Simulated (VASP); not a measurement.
Crystal: CoCl2.

```
CELL_PARAMETERS angstrom
0.00000 3.06186 3.06186
3.06186 0.00000 3.06186
6.12372 6.12372 0.00000
ATOMIC_POSITIONS crystal
Co 0.00000 0.00000 0.00000
Co 0.00000 0.00000 0.50000
Cl 0.25000 0.25000 0.12500
Cl 0.25000 0.25000 0.62500
Cl 0.75000 0.75000 0.37500
Cl 0.75000 0.75000 0.87500
```

The cell comes from a database or a generator and needn't be the stable form of this composition.

Base run:

- Program: VASP 6.6.1
- Functional: LDA
- Potentials or basis: VASP PAW LDA potentials, release 64 (Co, Cl)
- Cutoff: 520 eV
- k mesh: 5 × 5 × 5
- Occupations: gaussian, width 0.05 eV
- Spin: collinear spin, antiferromagnetic start
- Starting moments: [2.0, -2.0, 0.0, 0.0, 0.0, 0.0] μB
- Hubbard terms: Co d U = 3 eV

Its results: band gap on the k mesh 1.60 eV; pressure -5.9 GPa; net moment 0.00 μB per cell; site moments Co +2.57, -2.57; Cl +0.07, -0.07 μB.

Q: The run is repeated on the same cell with these changes: hubbard terms from Co d U = 3 eV to Co d U = 7 eV; further incar settings from ALGO = Fast; EDIFF = 1e-06 to ALGO = Normal; EDIFF = 1e-06; NBANDS = 36. What comes out?

A: Band gap on the k mesh 2.63 eV; pressure -3.8 GPa; net moment 0.00 μB per cell; site moments Co +2.77, -2.77; Cl +0.04, -0.04 μB.

Caveats: an odd mesh through Γ misses points on the zone boundary, where band edges often lie.

Time and hardware: of two timed runs behind this (LDA+U single point; inputs of 6 atoms), the shorter took 5.5 min of wall time and the longer 8 min, on one MPI rank of AMD EPYC 7571. Launch command: `mpirun -np 1 vasp_std > vasp.out`. The hosts were shared, so the times are rough.
